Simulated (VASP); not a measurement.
# HfZrSe3 (P6/mmm) in VASP: further runs, part 2 of 2

VASP 6.6.1. The steps go on from the part before.

## Step 4: Relaxation of cell and atoms, PBE

INCAR

```
SYSTEM = HfZrSe3
ALGO     = Fast           ! electronic algorithm
EDIFF    = 1E-4           ! SCF threshold, eV
EDIFFG   = -0.08          ! ionic threshold
ENCUT    = 520            ! plane-wave cutoff, eV
GGA      = PE             ! functional
IBRION   = 2              ! ionic algorithm
ISIF     = 3              ! what is computed and relaxed
ISMEAR   = 0              ! smearing method
LASPH    = .True.         ! aspherical terms in the spheres
LCHARG   = .False.        ! write CHGCAR
LREAL    = Auto         
LWAVE    = .False.        ! write WAVECAR
NELM     = 60             ! most SCF steps
NSW      = 24             ! ionic steps
PREC     = Normal         ! precision mode
SIGMA    = 0.15           ! smearing width, eV
```

KPOINTS

```
k-points
0
Gamma
  2 2 3
  0 0 0
```

POSCAR

```
HfZrSe3
1.0
    6.7637684300      0.0000000000      0.0000000000
    0.0000000000      6.7637684300      0.0000000000
    0.0000000000      0.0000000000      4.8891867700
Zr Hf Se
2 2 6
Direct
    0.0000000000      0.5000000000      0.5000000000
    0.5000000000      0.0000000000      0.5000000000
    0.0000000000      0.0000000000      0.0000000000
    0.5000000000      0.5000000000      0.0000000000
    0.6966239900      0.1966239900      0.0000000000
    0.8033760100      0.6966239900      0.0000000000
    0.1966239900      0.3033760100      0.0000000000
    0.3033760100      0.8033760100      0.0000000000
    0.0000000000      0.0000000000      0.5000000000
    0.5000000000      0.5000000000      0.5000000000
```

Potentials or basis: VASP PAW PBE potentials, release 64 (Zr_sv, Hf_pv, Se).

The run is started by

```bash
$ cat potpaw_PBE.64/Zr_sv/POTCAR potpaw_PBE.64/Hf_pv/POTCAR potpaw_PBE.64/Se/POTCAR > POTCAR
$ mpirun -np 2 vasp_std > vasp.out
```

OUTCAR:

```text
SYSTEM = HfZrSe3
   EDIFF = 1E-4
   EDIFFG = -0.08
   ENCUT = 520
   GGA = PE
   IBRION = 2
   ISIF = 3
   ISMEAR = 0
   LASPH = .True.
   LREAL = Auto
   NELM = 60
   NSW = 24
   PREC = Normal

 ion  position               nearest neighbor table
   1  0.000  0.500  0.500-   6 3.08   7 3.08   6 3.08   7 3.08
   2  0.500  0.000  0.500-   5 3.08   8 3.08   5 3.08   8 3.08
   3  0.000  0.000  0.000-   9 2.44   9 2.44   7 2.45   8 2.45   5 2.45   6 2.45
   4  0.500  0.500  0.000-  10 2.44  10 2.44   7 2.45   8 2.45   5 2.45   6 2.45
   5  0.697  0.197  0.000-   3 2.45   4 2.45   2 3.08   2 3.08
   6  0.803  0.697  0.000-   3 2.45   4 2.45   1 3.08   1 3.08
   7  0.197  0.303  0.000-   3 2.45   4 2.45   1 3.08   1 3.08
   8  0.303  0.803  0.000-   3 2.45   4 2.45   2 3.08   2 3.08
   9  0.000  0.000  0.500-   3 2.44   3 2.44
  10  0.500  0.500  0.500-   4 2.44   4 2.44

  LATTYP: Found a simple tetragonal cell.
 ALAT       =     6.7637684300
 C/A-ratio  =     0.7228495210

  Lattice vectors:

 A1 = (   6.7637684300,   0.0000000000,   0.0000000000)
 A2 = (   0.0000000000,   6.7637684300,   0.0000000000)
 A3 = (   0.0000000000,   0.0000000000,   4.8891867700)

Analysis of symmetry for initial positions (statically):
=====================================================================
 Subroutine PRICEL returns:
 Original cell was already a primitive cell.

 Routine SETGRP: Setting up the symmetry group for a
 simple tetragonal supercell.

 Subroutine GETGRP returns: Found 16 space group operations
[... 157 lines left out ...]

 number of electron      79.9999990 magnetization

 Free energy of the ion-electron system (eV)
  ---------------------------------------------------
  ext. energy  EPLUGINS =         0.00000000
  ---------------------------------------------------
  free energy    TOTEN  =       -61.89631246 eV

  energy without entropy =      -61.73605138  energy(sigma->0) =      -61.81618192

 E-fermi :   6.3461     XC(G=0): -10.3497

 val. band max:        6.2968105478   @ k =   0.5000   0.0000   0.0000
 cond. band min:       6.3530148894   @ k =   0.5000   0.0000   0.3333
 fundamental gap:      0.0562043416
 Fermi energy:         6.3461014324
[... 742 lines left out ...]
  FREE ENERGIE OF THE ION-ELECTRON SYSTEM (eV)
  ---------------------------------------------------
  free  energy   TOTEN  =       -63.3452938810 eV

  energy  without entropy=      -63.1498390914  energy(sigma->0) =      -63.24756649

[... ionic steps 4 to 8 ...]

--------------------------------------- Ionic step        9  -------------------------------------------

 number of electron      79.9999947 magnetization

------------------------ aborting loop because EDIFF is reached ----------------------------------------
[... 83 lines left out ...]
--------------------------------------- Ionic step       11  -------------------------------------------

 number of electron      79.9999995 magnetization

 Free energy of the ion-electron system (eV)
  ---------------------------------------------------
  ext. energy  EPLUGINS =         0.00000000
  ---------------------------------------------------
  free energy    TOTEN  =       -64.87823155 eV

  energy without entropy =      -64.71966486  energy(sigma->0) =      -64.79894820

 E-fermi :   5.6479     XC(G=0):  -9.9441

 val. band max:        5.5363759222   @ k =   0.0000   0.0000   0.3333
 cond. band min:       5.6607319021   @ k =   0.5000   0.0000   0.3333
 fundamental gap:      0.1243559799
 Fermi energy:         5.6479298677
[... 341 lines left out ...]
  FREE ENERGIE OF THE ION-ELECTRON SYSTEM (eV)
  ---------------------------------------------------
  free  energy   TOTEN  =       -64.8782315457 eV

  energy  without entropy=      -64.7196648578  energy(sigma->0) =      -64.79894820

 reached required accuracy - stopping structural energy minimisation
```

OSZICAR:

```text
N       E                     dE             d eps       ncg     rms          rms(c)
DAV:   1     0.599605742772E+03    0.59961E+03   -0.39037E+04   584   0.153E+03
DAV:   2    -0.114453004187E+02   -0.61105E+03   -0.59197E+03   696   0.381E+02
DAV:   3    -0.659798290787E+02   -0.54535E+02   -0.53665E+02   816   0.875E+01
DAV:   4    -0.689710329413E+02   -0.29912E+01   -0.29290E+01   872   0.182E+01
[... 127 lines left out ...]
       N       E                     dE             d eps       ncg     rms          rms(c)
DAV:   1    -0.648797886796E+02   -0.20227E-02   -0.90670E-02   672   0.134E+00    0.466E-01
RMM:   2    -0.648785912312E+02    0.11974E-02   -0.39446E-03   631   0.268E-01    0.204E-01
RMM:   3    -0.648782310082E+02    0.36022E-03   -0.13245E-03   651   0.139E-01    0.665E-02
RMM:   4    -0.648782315457E+02   -0.53750E-06   -0.41471E-04   463   0.639E-02
  11 F= -.64878232E+02 E0= -.64798948E+02  d E =-.134250E+00
```

CONTCAR:

```text
HfZrSe3
   1.00000000000000
     6.9557049701208173   -0.0000000000000000    0.0000000000000000
    -0.0000000000000000    6.9557049701208173    0.0000000000000000
    -0.0000000000000000   -0.0000000000000000    5.0571846482398746
  Zr              Hf              Se
     2     2     6
Direct
     0.0000000000000000    0.5000000000000000    0.5000000000000000
     0.5000000000000000    0.0000000000000000    0.5000000000000000
     0.0000000000000000    0.0000000000000000    0.0000000000000000
     0.5000000000000000    0.5000000000000000    0.0000000000000000
     0.6531458631292293    0.1531458631292293    0.0000000000000000
     0.8468541368707707    0.6531458631292293    0.0000000000000000
     0.1531458631292293    0.3468541368707708    0.0000000000000000
     0.3468541368707708    0.8468541368707707    0.0000000000000000
     0.0000000000000000    0.0000000000000000    0.5000000000000000
     0.5000000000000000    0.5000000000000000    0.5000000000000000

  0.00000000E+00  0.00000000E+00  0.00000000E+00
  0.00000000E+00  0.00000000E+00  0.00000000E+00
  0.00000000E+00  0.00000000E+00  0.00000000E+00
  0.00000000E+00  0.00000000E+00  0.00000000E+00
  0.00000000E+00  0.00000000E+00  0.00000000E+00
  0.00000000E+00  0.00000000E+00  0.00000000E+00
  0.00000000E+00  0.00000000E+00  0.00000000E+00
  0.00000000E+00  0.00000000E+00  0.00000000E+00
  0.00000000E+00  0.00000000E+00  0.00000000E+00
  0.00000000E+00  0.00000000E+00  0.00000000E+00
```

Run time: 2.1 min. Hardware: 2 MPI ranks of Intel Xeon Platinum 8488C (Sapphire Rapids), shared host; peak memory 0.18 GiB.

Results:

```yaml
Free_energy: -64.8782 eV
Relaxed_volume: 24.47 Å³/atom
Relaxed_cell: a = 6.956 Å, b = 6.956 Å, c = 5.057 Å, α = 90.00°, β = 90.00°, γ = 90.00°
Space_group_after_relaxing_to_0.05_Å: P4/mbm (No. 127)
Energy_gained_by_relaxing: 298.2 meV/atom
Ionic_steps: 11
Pressure_after_relaxing: -0.4 GPa
Largest_force_after_relaxing: 0.042 eV/Å
Band_gap_on_the_k_mesh: none (metal or under the smearing width)
```

Forces in eV/Å, atoms in the order of the input:
```
Zr   0.000  0.000  0.000
Zr   0.000  0.000  0.000
Hf   0.000  0.000  0.000
Hf   0.000  0.000  0.000
Se  -0.030 -0.030  0.000
Se   0.030 -0.030  0.000
Se  -0.030  0.030  0.000
Se   0.030  0.030  0.000
Se   0.000  0.000  0.000
Se   0.000  0.000  0.000
```

The path:
| step | energy change (eV) | largest force (eV/Å) | pressure (GPa) | volume (Å³) |
| --- | --- | --- | --- | --- |
| 1 | 0.0000 | 2.1279 | 12.63 | 223.67 |
| 2 | -0.8076 | 1.0880 | -7.60 | 285.71 |
| 3 | -1.4490 | 1.4630 | -1.75 | 257.94 |
| 4 | -1.9070 | 1.3346 | -1.46 | 255.29 |
| 5 | -2.5648 | 0.3502 | 1.27 | 247.29 |
| 6 | -2.7640 | 0.0544 | 0.32 | 247.77 |
| 7 | -2.8448 | 0.5099 | -0.76 | 248.40 |
| 8 | -2.8477 | 0.3831 | -0.59 | 248.29 |
| 9 | -2.9271 | 0.2455 | -0.61 | 246.99 |
| 10 | -2.9815 | 0.0653 | -0.36 | 244.48 |
| 11 | -2.9819 | 0.0421 | -0.39 | 244.68 |

Final structure:
```
CELL_PARAMETERS angstrom
6.95570 0.00000 0.00000
0.00000 6.95570 0.00000
0.00000 0.00000 5.05718
ATOMIC_POSITIONS crystal
Zr 0.00000 0.50000 0.50000
Zr 0.50000 0.00000 0.50000
Hf 0.00000 0.00000 0.00000
Hf 0.50000 0.50000 0.00000
Se 0.65315 0.15315 0.00000
Se 0.84685 0.65315 0.00000
Se 0.15315 0.34685 0.00000
Se 0.34685 0.84685 0.00000
Se 0.00000 0.00000 0.50000
Se 0.50000 0.50000 0.50000
```

Levels at points of the mesh, in eV from the Fermi level:
| k point | band 37 | band 38 | band 39 | band 40 | band 41 | band 42 | band 43 | band 44 |
| --- | --- | --- | --- | --- | --- | --- | --- | --- |
| (0.00, 0.00, 0.00) | -1.05 | -1.05 | -0.70 | -0.70 | -0.62 | -0.35 | -0.18 | -0.16 |
| (0.50, 0.00, 0.00) | -1.66 | -1.66 | -0.42 | -0.42 | 0.11 | 0.11 | 0.30 | 0.30 |
| (0.50, 0.50, 0.00) | -1.80 | -1.80 | -0.17 | -0.17 | 0.10 | 0.10 | 0.26 | 0.26 |

Caveat: the k mesh is coarse (spacing up to 0.46 Å⁻¹), so the values aren't converged; the relaxation stopped at a loose force limit of 0.08 eV/Å, so its end isn't a converged minimum.

## Step 5: Relaxation of cell and atoms, PBE

Edit INCAR of step 4 so:

```diff
@@ -9,2 +9,3 @@
 ISMEAR   = 0              ! smearing method
+KPAR     = 2            
 LASPH    = .True.         ! aspherical terms in the spheres
```

KPOINTS

```
k-points
0
Gamma
  3 3 3
  0 0 0
```

POSCAR

```
HfZrSe3
1.0
    3.2500000000      1.8763883700      6.3000000000
   -3.2500000000      1.8763883700      6.3000000000
    0.0000000000     -3.7527767500      6.3000000000
Zr Hf Se
2 2 6
Direct
    0.0000000000      0.0000000000      0.0000000000
    0.5000000000      0.5000000000      0.5000000000
    0.3330000000      0.3330000000      0.3330000000
    0.6670000000      0.6670000000      0.6670000000
    0.2500000000      0.5840000000      0.9170000000
    0.9170000000      0.2500000000      0.5840000000
    0.5840000000      0.9170000000      0.2500000000
    0.7500000000      0.4160000000      0.0830000000
    0.0830000000      0.7500000000      0.4160000000
    0.4160000000      0.0830000000      0.7500000000
```

Potentials or basis: VASP PAW PBE potentials, release 64 (Zr_sv, Hf_pv, Se).

The run is started by

```bash
$ cat potpaw_PBE.64/Zr_sv/POTCAR potpaw_PBE.64/Hf_pv/POTCAR potpaw_PBE.64/Se/POTCAR > POTCAR
$ mpirun -np 2 vasp_std > vasp.out
```

OUTCAR:

```text
SYSTEM = HfZrSe3
   EDIFF = 1E-4
   EDIFFG = -0.08
   ENCUT = 520
   GGA = PE
   IBRION = 2
   ISIF = 3
   ISMEAR = 0
   LASPH = .True.
   LREAL = Auto
   NELM = 60
   NSW = 24
   PREC = Normal

 ion  position               nearest neighbor table
   1  0.000  0.000  0.000-   7 2.67  10 2.67   9 2.67   6 2.67   5 2.67   8 2.67   4 3.75   3 3.75
                             4 3.75   4 3.75   3 3.75   3 3.75
   2  0.500  0.500  0.500-   7 2.68  10 2.68   8 2.68   5 2.68   9 2.68   6 2.68   3 3.16   4 3.16

   3  0.333  0.333  0.333-   6 2.67   5 2.67   7 2.67   8 2.68  10 2.68   9 2.68   2 3.16   1 3.75
                             1 3.75   1 3.75   4 3.75   4 3.75   4 3.75
   4  0.667  0.667  0.667-   9 2.67   8 2.67  10 2.67   5 2.68   7 2.68   6 2.68   2 3.16   1 3.75
                             1 3.75   1 3.75   3 3.75   3 3.75   3 3.75
   5  0.250  0.584  0.917-   3 2.67   1 2.67   4 2.68   2 2.68
   6  0.917  0.250  0.584-   3 2.67   1 2.67   4 2.68   2 2.68
   7  0.584  0.917  0.250-   3 2.67   1 2.67   4 2.68   2 2.68
   8  0.750  0.416  0.083-   4 2.67   1 2.67   3 2.68   2 2.68
   9  0.083  0.750  0.416-   4 2.67   1 2.67   3 2.68   2 2.68
  10  0.416  0.083  0.750-   4 2.67   1 2.67   3 2.68   2 2.68

  LATTYP: Found a trigonal (rhomboedric) cell.
[... 417 lines left out ...]
      4     -26.1860      2.00000
      5     -26.1259      2.00000
      6     -26.1259      2.00000
[... 382 lines left out ...]
--------------------------------------- Ionic step        8  -------------------------------------------

 number of electron      79.9999992 magnetization

 Free energy of the ion-electron system (eV)
  ---------------------------------------------------
  ext. energy  EPLUGINS =         0.00000000
  ---------------------------------------------------
  free energy    TOTEN  =       -71.09780784 eV

  energy without entropy =      -71.05470953  energy(sigma->0) =      -71.07625868

 E-fermi :   5.6704     XC(G=0): -10.0132

 val. band max:        5.6614251271   @ k =  -0.3333   0.3333   0.3333
 cond. band min:       5.9230154645   @ k =   0.3333   0.3333  -0.0000
 fundamental gap:      0.2615903374
 Fermi energy:         5.6703950890

 k-point     1 :       0.0000    0.0000    0.0000
  band No.  band energies     occupation
      1     -44.2724      2.00000
      2     -44.1204      2.00000
      3     -26.1434      2.00000
      4     -26.1434      2.00000
      5     -26.0823      2.00000
      6     -26.0823      2.00000
[... 332 lines left out ...]
  FREE ENERGIE OF THE ION-ELECTRON SYSTEM (eV)
  ---------------------------------------------------
  free  energy   TOTEN  =       -71.0978078351 eV

  energy  without entropy=      -71.0547095292  energy(sigma->0) =      -71.07625868

 reached required accuracy - stopping structural energy minimisation
```

CONTCAR:

```text
HfZrSe3
   1.00000000000000
     3.2347240748675281    1.8675688279364340    6.4967009503799504
    -3.2347240900116452    1.8675688017060528    6.4967009503799504
     0.0000000151441178   -3.7351376399023297    6.4967009504726878
  Zr              Hf              Se
     2     2     6
Direct
     0.0000000000000000    0.0000000000000000    0.0000000000000000
     0.5000000000000000    0.5000000000000000    0.5000000000000000
     0.3353540518846874    0.3353540518846874    0.3353540518847261
     0.6646459481153124    0.6646459481153124    0.6646459481152740
     0.2435267408328032    0.5805048936683214    0.9213765598596123
     0.9213765598597350    0.2435267408327565    0.5805048936682304
     0.5805048936682441    0.9213765598597042    0.2435267408327603
     0.7564732591671968    0.4194951063316787    0.0786234401403877
     0.0786234401402650    0.7564732591672435    0.4194951063317696
     0.4194951063317560    0.0786234401402957    0.7564732591672397

  0.00000000E+00  0.00000000E+00  0.00000000E+00
  0.00000000E+00  0.00000000E+00  0.00000000E+00
  0.00000000E+00  0.00000000E+00  0.00000000E+00
  0.00000000E+00  0.00000000E+00  0.00000000E+00
  0.00000000E+00  0.00000000E+00  0.00000000E+00
  0.00000000E+00  0.00000000E+00  0.00000000E+00
  0.00000000E+00  0.00000000E+00  0.00000000E+00
  0.00000000E+00  0.00000000E+00  0.00000000E+00
  0.00000000E+00  0.00000000E+00  0.00000000E+00
  0.00000000E+00  0.00000000E+00  0.00000000E+00
```

Wall time 2.1 min (2 MPI ranks of Intel Xeon Platinum 8488C (Sapphire Rapids), shared host); peak memory 0.29 GiB.

Results:

```yaml
Free_energy: -71.0978 eV
Relaxed_volume: 23.55 Å³/atom
Relaxed_cell: a = 7.494 Å, b = 7.494 Å, c = 7.494 Å, α = 51.14°, β = 51.14°, γ = 51.14°
Space_group_after_relaxing_to_0.05_Å: R-3 (No. 148)
Energy_gained_by_relaxing: 21.8 meV/atom
Ionic_steps: 8
Pressure_after_relaxing: 0.1 GPa
Largest_force_after_relaxing: 0.055 eV/Å
Band_gap_on_the_k_mesh: none (metal or under the smearing width)
```

Forces in eV/Å, atoms in the order of the input:
```
Zr   0.000  0.000  0.000
Zr   0.000  0.000  0.000
Hf   0.000  0.000  0.054
Hf   0.000  0.000 -0.054
Se   0.015 -0.051 -0.012
Se   0.037  0.039 -0.012
Se  -0.052  0.012 -0.012
Se  -0.015  0.051  0.012
Se  -0.037 -0.039  0.012
Se   0.052 -0.012  0.012
```

Stress tensor (GPa, compression positive):
```
 0.25  0.00  0.00
 0.00  0.25  0.00
 0.00  0.00 -0.08
```

Step by step:
```csv
step,energy change (eV),largest force (eV/Å),pressure (GPa),volume (Å³)
1,0.0000,0.6713,4.32,230.51
2,0.0359,0.3467,-4.76,251.87
3,-0.1653,0.2551,-0.47,240.27
4,-0.1654,0.2394,-0.43,240.07
5,-0.1889,0.1743,-0.27,238.87
6,-0.2121,0.1246,-0.01,236.25
7,-0.2123,0.1269,-0.02,235.88
8,-0.2177,0.0548,0.14,235.48
```

Final structure:
```
CELL_PARAMETERS angstrom
3.23472 1.86757 6.49670
-3.23472 1.86757 6.49670
0.00000 -3.73514 6.49670
ATOMIC_POSITIONS crystal
Zr 0.00000 0.00000 0.00000
Zr 0.50000 0.50000 0.50000
Hf 0.33535 0.33535 0.33535
Hf 0.66465 0.66465 0.66465
Se 0.24353 0.58050 0.92138
Se 0.92138 0.24353 0.58051
Se 0.58050 0.92138 0.24353
Se 0.75647 0.41950 0.07862
Se 0.07862 0.75647 0.41950
Se 0.41950 0.07862 0.75647
```

Caveat: the k mesh is coarse (spacing up to 0.39 Å⁻¹), so the values aren't converged; the relaxation stopped at a loose force limit of 0.08 eV/Å, so its end isn't a converged minimum.
